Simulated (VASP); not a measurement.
VASP input:

### KPOINTS
```
Automatic mesh
0
Gamma
11 11 11
0 0 0
```

**INCAR**
```
SYSTEM = TaC
PREC = Accurate
ENCUT = 520
EDIFF = 1E-6
NELM = 100
ALGO = Normal
LREAL = .FALSE.
LASPH = .TRUE.
ISMEAR = 1
SIGMA = 0.1
GGA = PE
LMAXMIX = 6
LWAVE = .FALSE.
LCHARG = .FALSE.
ISIF = 2
ICHARG = 11
```

File POSCAR:
```
TaC
1
    0.0000000000     2.2300000000     2.2300000000
    2.2300000000     0.0000000000     2.2300000000
    2.2300000000     2.2300000000     0.0000000000
Ta C
1 1
Direct
  0.0000000000   0.0000000000   0.0000000000
  0.5000000000   0.5000000000   0.5000000000
```

POTCAR, in this order: Ta_pv C (PBE.64 set). Program: vasp_std.

The run wrote:

File standard output:
```
 POSCAR found type information on POSCAR TaC
 POSCAR found :  2 types and       2 ions
 Reading from existing POTCAR
 Reading from existing POTCAR
 LDA part: xc-table for (Slater+PW92), standard interpolation
 WARNING: stress and forces are not correct
 POSCAR, INCAR and KPOINTS ok, starting setup
 WAVECAR not read
 WARNING: CHGCAR is incomplete

 -----------------------------------------------------------------------------
|                                                                             |
|     EEEEEEE  RRRRRR   RRRRRR   OOOOOOO  RRRRRR      ###     ###     ###     |
|     E        R     R  R     R  O     O  R     R     ###     ###     ###     |
|     E        R     R  R     R  O     O  R     R     ###     ###     ###     |
|     EEEEE    RRRRRR   RRRRRR   O     O  RRRRRR       #       #       #      |
|     E        R   R    R   R    O     O  R   R                               |
|     E        R    R   R    R   O     O  R    R      ###     ###     ###     |
|     EEEEEEE  R     R  R     R  OOOOOOO  R     R     ###     ###     ###     |
|                                                                             |
|     ICHARG>10                                                               |
|                                                                             |
|       ---->  I REFUSE TO CONTINUE WITH THIS SICK JOB ... BYE!!! <----       |
|                                                                             |
 -----------------------------------------------------------------------------
```

Question: Read the log: what went wrong, and how is it fixed?

Answer: The cause: ICHARG = 11 asks for a fixed density, but there is no CHGCAR. VASP stops with an error: ERROR: charge density could not be read from file CHGCAR for ICHARG>10 ----> I REFUSE TO CONTINUE WITH THIS SICK JOB ... BYE!!! <---- To mend it, run self-consistently first and keep its CHGCAR, or remove ICHARG. The plain static run on this cell (PBE GGA, plane waves, VASP's PBE PAW potentials (set 64)) converges, and its OSZICAR ends with
```
   1 F= -.22196750E+02 E0= -.22196715E+02  d E =-.105790E-03
```

The compound is TaC in the rock salt structure. The cell was not relaxed at this level. The electron count is odd and the run is not spin-polarised, which forces a metal.
